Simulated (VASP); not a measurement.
Computed with PBE GGA with D4 dispersion, VASP's PBE PAW potentials (set 64) (plane waves; VASP).

VASP ran on this input.

### KPOINTS
```
Automatic
0
Gamma
 10 10 7
0 0 0
```

### POSCAR
```
PtTe2
1
    2.0277240298    -3.5121206591     0.0000000000
    2.0277240298     3.5121206591    -0.0000000000
    0.0000000000    -0.0000000000     5.0698855014
Te Pt
2 1
Direct
  0.3333330000   0.6666670000   0.2670621708
  0.6666670000   0.3333330000   0.7329378292
  0.0000000000   1.0000000000   1.0000000000
```

**INCAR**
```
SYSTEM = PtTe2
PREC = Accurate
ENCUT = 520
EDIFF = 1E-7
NELM = 100
ALGO = Normal
LREAL = .FALSE.
LASPH = .TRUE.
ISMEAR = -5
GGA = PE
IVDW = 13
LMAXMIX = 6
LWAVE = .FALSE.
LCHARG = .TRUE.
LORBIT = 11
NEDOS = 601
ISIF = 2
LEFG = .TRUE.
```

POTCAR, in this order: Te Pt (PBE.64 set). Program: vasp_std.

Output

File OUTCAR:
```
 ion  position               nearest neighbor table
   1  0.333  0.667  0.267-   3 2.70   3 2.70   3 2.70   2 3.33   2 3.33   2 3.33   2 3.58   2 3.58
                             2 3.58
   2  0.667  0.333  0.733-   3 2.70   3 2.70   3 2.70   1 3.33   1 3.33   1 3.33   1 3.58   1 3.58
                             1 3.58
   3  0.000  0.000  0.000-   1 2.70   2 2.70   2 2.70   1 2.70   2 2.70   1 2.70
  LATTYP: Found a hexagonal cell.
 ALAT       =     4.0554477268
 C/A-ratio  =     1.2501419924
 Subroutine PRICEL returns:
 Original cell was already a primitive cell.
 Subroutine GETGRP returns: Found 12 space group operations
The static configuration has the point symmetry D_3d.
The dynamic configuration has the point symmetry D_3d.
 Subroutine INISYM returns: Found 12 space group operations
 Subroutine IBZKPT returns following result:
 Found     80 irreducible k-points:

 Following reciprocal coordinates:
            Coordinates               Weight
  0.000000  0.000000  0.000000      1.000000
  0.100000 -0.000000  0.000000      6.000000
  0.200000 -0.000000  0.000000      6.000000
  0.300000 -0.000000  0.000000      6.000000
  0.400000 -0.000000  0.000000      6.000000
...
```

### OSZICAR
```
       N       E                     dE             d eps       ncg     rms          rms(c)
DAV:   1     0.108717192814E+03    0.10872E+03   -0.95043E+03  2416   0.125E+03
DAV:   2    -0.946198717015E+01   -0.11818E+03   -0.11599E+03  3102   0.220E+02
DAV:   3    -0.138215821986E+02   -0.43596E+01   -0.43381E+01  2925   0.443E+01
DAV:   4    -0.138773439816E+02   -0.55762E-01   -0.55935E-01  3158   0.544E+00
DAV:   5    -0.138781685702E+02   -0.82459E-03   -0.82610E-03  2953   0.561E-01    0.133E+01
DAV:   6    -0.136431020102E+02    0.23507E+00   -0.24256E+00  2498   0.142E+01    0.888E+00
DAV:   7    -0.135355178235E+02    0.10758E+00   -0.59866E-01  2477   0.786E+00    0.381E+00
DAV:   8    -0.135127433301E+02    0.22774E-01   -0.71889E-02  2512   0.241E+00    0.962E-01
DAV:   9    -0.135121976407E+02    0.54569E-03   -0.90645E-03  2813   0.859E-01    0.417E-01
DAV:  10    -0.135123398290E+02   -0.14219E-03   -0.12497E-03  2778   0.270E-01    0.844E-02
DAV:  11    -0.135124170244E+02   -0.77195E-04   -0.18528E-04  2890   0.124E-01    0.406E-02
DAV:  12    -0.135124055289E+02    0.11496E-04   -0.13698E-05  2610   0.275E-02    0.346E-02
DAV:  13    -0.135123917309E+02    0.13798E-04   -0.32009E-06  2701   0.124E-02    0.657E-03
DAV:  14    -0.135123805953E+02    0.11136E-04   -0.19273E-06  2862   0.125E-02    0.154E-03
DAV:  15    -0.135123804137E+02    0.18160E-06   -0.11591E-07  1837   0.254E-03    0.795E-04
DAV:  16    -0.135123801256E+02    0.28811E-06   -0.94736E-09  1291   0.798E-04    0.649E-04
DAV:  17    -0.135123801251E+02    0.47044E-09   -0.10422E-09  1249   0.263E-04
   1 F= -.15321531E+02 E0= -.15321531E+02  d E =0.000000E+00
```

OUTCAR:
```
------------------------ aborting loop because EDIFF is reached ----------------------------------------
  Edisp (eV):   -1.80915
  FORCE on cell =-STRESS in cart. coord.  units (eV):
  Direction    XX          YY          ZZ          XY          YZ          ZX
  --------------------------------------------------------------------------------------
  Total       0.02210     0.02210     0.04163     0.00000     0.00000     0.00000
  in kB       0.49037     0.49037     0.92359     0.00000     0.00000     0.00000
  external pressure =        0.63 kB  Pullay stress =        0.00 kB
  volume of cell :       72.21
      direct lattice vectors                 reciprocal lattice vectors
     2.027724030 -3.512120659  0.000000000     0.246581878 -0.142364129  0.000000000
     2.027724030  3.512120659  0.000000000     0.246581878  0.142364129  0.000000000
     0.000000000  0.000000000  5.069885501     0.000000000  0.000000000  0.197243113
  FREE ENERGIE OF THE ION-ELECTRON SYSTEM (eV)
  ---------------------------------------------------
  free  energy   TOTEN  =       -15.3215314794 eV

  energy  without entropy=      -15.3215314794  energy(sigma->0) =      -15.32153148

 total charge

# of ion       s       p       d       tot
------------------------------------------
    1        1.397   1.859   0.075   3.331
    2        1.397   1.859   0.075   3.331
    3        0.671   0.623   8.091   9.386
--------------------------------------------------
tot          3.466   4.341   8.241  16.048

 Electric field gradients after diagonalization (V/A^2)
 (convention: |V_zz| > |V_xx| > |V_yy|)
----------------------------------------------------------------------
 ion       V_xx      V_yy      V_zz     asymmetry (V_yy - V_xx)/ V_zz
----------------------------------------------------------------------
   1       3.553     3.552    -7.105       0.000
   2       3.553     3.552    -7.105       0.000
   3     -59.630   -59.629   119.259       0.000
```
(Selected blocks of OUTCAR.)

For a metal the tetrahedron method with Blöchl corrections gives inexact stress and forces.

The compound is PtTe2 in the 1T layered structure. It was relaxed first.
